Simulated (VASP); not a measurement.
All values below come from PBE GGA, VASP's PBE PAW potentials (set 64) (plane waves; VASP).

The input files of a VASP run:

INCAR:
```
SYSTEM  =  TeOs
PREC  =  Accurate; ENCUT  =  300; LREAL  =  F
LASPH  =  T
EDIFF  =  1E-6; NELM  =  100; ALGO  =  Normal
LMAXMIX  =  6
ISMEAR  =  -1; SIGMA  =  0.1
GGA  =  PE
ISIF  =  2
LWAVE  =  F; LCHARG  =  F
```

### KPOINTS
```
Automatic mesh
0
Gamma
3 3 3
0 0 0
```

POSCAR:
```
TeOs
13.3577140
  0.1892121661  -0.5000000000   0.0000000000
  0.1892121661   0.5000000000   0.0000000000
  0.0000000000   0.0000000000   0.3728843873
Te Os
2 2
Cart
  0.1892121661  -0.0640000000   0.0932210968
  0.1892121661   0.0640000000   0.2796632904
  0.1892121661  -0.3547500000   0.0932210968
  0.1892121661   0.3547500000   0.2796632904
```

POTCAR, in this order: Te Os (PBE.64 set). Program: vasp_std.

At this cut-off the stress carries a Pulay error, which pulls relaxed volumes low. Unless said otherwise, spin-orbit coupling is left out, though it shifts the bands of the heavy elements here.

Problem. Predict the energy per atom (σ→0), pressure, largest force, band gap (on the k-mesh).

Solution. 
```
Property                                                    Result
------------------------  ----------------------------------------
energy per atom (σ→0)                               -3.140 eV/atom
band gap (on the k-mesh)  none (metal, semimetal or under 0.01 eV)
pressure                                                -11.29 GPa
largest force                                           1.014 eV/Å
```

**OSZICAR**
```
...
DAV:  10    -0.128983135158E+02    0.15803E-02   -0.26015E-02   436   0.660E-01    0.263E-01
DAV:  11    -0.128980290272E+02    0.28449E-03   -0.29970E-03   428   0.237E-01    0.157E-01
DAV:  12    -0.128980717778E+02   -0.42751E-04   -0.22746E-04   484   0.576E-02    0.933E-02
DAV:  13    -0.128980954722E+02   -0.23694E-04   -0.65320E-05   370   0.317E-02    0.163E-02
DAV:  14    -0.128980986015E+02   -0.31293E-05   -0.22718E-05   364   0.139E-02    0.855E-03
DAV:  15    -0.128980996344E+02   -0.10329E-05   -0.97071E-06   206   0.618E-03    0.104E-02
DAV:  16    -0.128981004382E+02   -0.80375E-06   -0.62508E-06   188   0.419E-03
   1 F= -.12898100E+02 E0= -.12560364E+02  d E =-.675472E+00
```

The structure was generated: TeOs was put into an ordered model structure, which need not be its known phase. The cell was not relaxed at this level and is strongly stretched (42 Å³ per atom), with the Os atoms far from all neighbours, hence the weak binding and the negative pressure. The run was not spin-polarised, and a magnetic state, which such isolated Os atoms may favour, was not tried. The k-mesh is coarse (spacing up to 0.44 per Å, 2π included), so the numbers may not be converged in it. VASP warned that the highest band is occupied, so more bands are needed.
